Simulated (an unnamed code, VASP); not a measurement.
One calculation of Co2Ir, two programs

```
Co Ir
1.0
     0.00000    2.53989    2.53989
     2.53989    0.00000    2.53989
     2.53989    2.53989    0.00000
Co Ir
2 1
Cartesian
  1.2699 1.2699 1.2699
  3.8098 3.8098 3.8098
  0.0000 0.0000 0.0000
```

Alike in both runs: task relaxation of cell and atoms; functional PBE; k mesh 6 × 6 × 6; occupations gaussian, width 0.1 eV; collinear spin.

|  | VASP | unnamed code |
| --- | --- | --- |
| version | VASP 6.6.1 | unnamed code |
| potentials or method | VASP PAW PBE potentials, release 64 (Co, Ir) | scalar-relativistic, plane waves, PAW |
| plane-wave cutoff (eV) | 600 | 420 |
| valence electrons in the cell | 27 | 51 |

```tsv
	VASP	unnamed code	unnamed code less VASP
gap on the k mesh at the Fermi level, each at its own relaxed structure (eV)	none	none	-
net moment per atom (μB)	1.24	1.24	0.000
size of the moment on the site where the two differ most (μB)	1.51	1.54	+0.027
relaxed volume (Å³/atom)	14.88	14.87	-0.009
relaxed cell length with the largest relative difference (Å)	3.982	3.981	-0.0009
energy change over the relaxation (meV/atom)	-995	-1020	-25.7
```

Site moments also hang on the region over which each program counts them. A gap of «none» marks a metal or a gap that the smearing closes. The two sets of potentials don't hold the same shells in valence.

Caveats: the volume moved by over 15 % (VASP). The runs have no spin-orbit coupling, so splittings on Ir are missing.

Run times:

|  | VASP | unnamed code |
| --- | --- | --- |
| wall time | not given | 25 s |
| run on | 1 core | 1 thread |
| processor | AMD EPYC 7R13 (Zen 3) | Arm Neoverse V1 |
| launch command | `mpirun -np 1 vasp_std > vasp.out` | `dft run input.yaml --threads 1 --pin off --max-ram 2560MiB --backend cpu --events-out ev --progress --plain --runs-dir out` |

Each run was timed once on a shared host, so it is rough. The unnamed code's time covers its whole relaxation, of 9 steps. The unnamed code was a development build.
